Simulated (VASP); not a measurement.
Consider the following.

```xyz
6
Lattice="3.5567 0.0000 0.0000 -1.7783 3.0802 0.0000 0.0000 0.0000 28.5298" Properties=species:S:1:pos:R:3 pbc="T T T"
Te     0.0000     2.0534    12.4519
Te     0.0000     2.0534     8.5863
Te     1.7783     1.0267    19.9435
Te     1.7783     1.0267    16.0778
Mo     1.7783     1.0267    10.5191
Mo     0.0000     2.0534    18.0106
```

Calculation: PBE GGA, VASP's PBE PAW potentials (set 64) (plane waves; VASP 6.6.1). Settings: PREC = Normal, EDIFF = 1E-5, 400 eV cut-off, 12×12×1 Γ-centred mesh, Gaussian smearing of 0.050 eV, potentials Te Mo_sv.

Q: The ions and cell shape at fixed volume are relaxed. Give the cell that the relaxation ends in.

A: 
```xyz
6
Lattice="3.5549 0.0000 0.0000 -1.7775 3.0787 0.0000 0.0000 0.0000 28.5576" Properties=species:S:1:pos:R:3 pbc="T T T"
Te     0.0000     2.0524    12.3351
Te     0.0000     2.0524     8.7176
Te     1.7775     1.0262    19.8400
Te     1.7775     1.0262    16.2225
Mo     1.7775     1.0262    10.5252
Mo     0.0000     2.0524    18.0324
```

Q: How much energy does the relaxation gain?

A: The energy (σ→0) changes by -61.2 meV/atom, in 8 ionic steps.

The cell is a sheet with vacuum, built from MoTe2 (2H layered).
